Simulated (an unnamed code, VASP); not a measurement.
TeRu: VASP beside the unnamed code

File INCAR:

```
SYSTEM = TeRu
PREC     = Accurate       ! precision mode
ENCUT    = 520            ! plane-wave cutoff, eV
EDIFF    = 1E-7           ! SCF threshold, eV
ISMEAR   = 0              ! smearing method
SIGMA    = 0.05           ! smearing width, eV
LREAL    = .FALSE.        ! projectors in reciprocal space
LASPH    = .TRUE.         ! aspherical terms in the spheres
NELM     = 100            ! most SCF steps
ALGO     = Normal         ! electronic algorithm
ISIF     = 2              ! what is computed and relaxed
LWAVE    = .FALSE.        ! write WAVECAR
LCHARG   = .FALSE.        ! write CHGCAR
ISPIN    = 2              ! spin polarisation
MAGMOM   = 1 -1 0 0       ! initial moments
LORBIT   = 11             ! projections on sites
LMAXMIX  = 4              ! l up to which the mixer works
LDAU     = .TRUE.         ! DFT+U
LDAUTYPE = 2            
LDAUL    = 2 -1           ! shell
LDAUU    = 4 0            ! U, eV
LDAUJ    = 0 0          
LDAUPRINT= 1            
GGA      = PS             ! functional
NBANDS   = 32             ! bands
```

File KPOINTS:

```
regular mesh
0
G
  6 6 6
  0 0 0
```

The input POSCAR:

```
TeRu
1.0
   -1.8975414500      3.2866381900      3.7038128800
    3.7950828900      0.0000000000      3.7038128800
    1.8975414400      3.2866381900      0.0000000000
Ru Te
2 2
Direct
    0.0000000000      0.0000000000      0.0000000000
    0.5000000000      0.5000000000      0.5000000000
    0.0833333333      0.4166666667      0.2500000000
    0.5833333333      0.9166666667      0.7500000000
```

input.yaml

```yaml
crystal:
  lattice:
    - [-1.89754145, 3.28663819, 3.70381288]
    - [3.79508289, 0.0, 3.70381288]
    - [1.89754144, 3.28663819, 0.0]
  atoms:
    - { symbol: Ru, position: [0.0, 0.0, 0.0], spin: 1.0 }
    - { symbol: Ru, position: [0.5, 0.5, 0.5], spin: -1.0 }
    - { symbol: Te, position: [0.0833333333, 0.4166666667, 0.25] }
    - { symbol: Te, position: [0.5833333333, 0.9166666667, 0.75] }
hamiltonian:
  xc: pbesol
  pseudopotentials: { kind: paw }
  hubbard: { sites: [{ species: Ru, l: d, u_eff: 4.0 }] }
magnetization:
  spin_polarized: true
kpoints:
  mp_grid: { grid: [6, 6, 6] }
scf:
  occupations: { method: gaussian, width: 0.05 }
output:
  forces: true
  stress: true
  eigenvalues: true
```

The cell comes from a database or a generator and needn't be the stable form of this composition.

Alike in both runs: task single point; functional PBEsol; k mesh 6 × 6 × 6; occupations gaussian, width 0.05 eV; collinear spin, antiferromagnetic start; Hubbard terms Ru d U = 4 eV.

|  | VASP | unnamed code |
| --- | --- | --- |
| version | VASP 6.6.1 | unnamed code |
| potentials or method | VASP PAW PBE potentials, release 64 (Ru_pv, Te) | unnamed-code PAW |
| plane-wave cutoff (eV) | 520 | 420 |
| valence electrons in the cell | 40 | 64 |

The unnamed code gave:

| Quantity | Value |
| --- | --- |
| gap on the k mesh at the Fermi level (eV) | none |
| pressure (GPa) | -5.4 |
| largest component of the traceless stress (GPa) | 1.20 |
| rms of the force components (eV/Å) | 0.028 |
| net moment per atom (μB) | 0.00 |
| size of the moment on the site where the two differ most (μB) | 1.93 |

Q: Estimate VASP's values.

A: gap on the k mesh at the Fermi level (eV): none; pressure (GPa): -6.5; largest component of the traceless stress (GPa): 1.39; rms of the force components (eV/Å): 0.029; net moment per atom (μB): 0.00; size of the moment on the site where the two differ most (μB): 2.03.

Site moments also hang on the region over which each program counts them. The programs project onto different local orbitals, so the same U acts differently. Atom by atom the forces differ by 0.001 eV/Å (rms over components). A gap of «none» marks a metal or a gap that the smearing closes. The two sets of potentials don't hold the same shells in valence.

Caveats: the U is typed as a test and isn't derived for this compound; the PAW data sets were made with another functional, which shifts forces and pressure a little (VASP); the magnetic or orbital state may not be the lowest (unnamed code); the PAW data sets come from PBE, with cores solved anew for the run's functional, which leaves a small shift of forces and pressure (unnamed code). The state reached can hang on the start; a lower one may exist. The runs have no spin-orbit coupling, so splittings on Te are missing.

Time and hardware:

|  | VASP | unnamed code |
| --- | --- | --- |
| wall time | not given | 139 s |
| run on | 1 core | 2 threads |
| processor | Intel Xeon Platinum 8488C (Sapphire Rapids) | Intel Xeon Platinum 8259CL (Skylake/Cascade Lake) |
| launch command | `mpirun -np 1 vasp_std > vasp.out` | `dft run input.yaml --threads 2 --pin off --max-ram 5632MiB --backend cpu --events-out ev --progress --plain --runs-dir out` |

Each time is that of a single run on a host shared with other jobs, which can slow it. A time includes anything else that the run computed. The unnamed code was a development build.
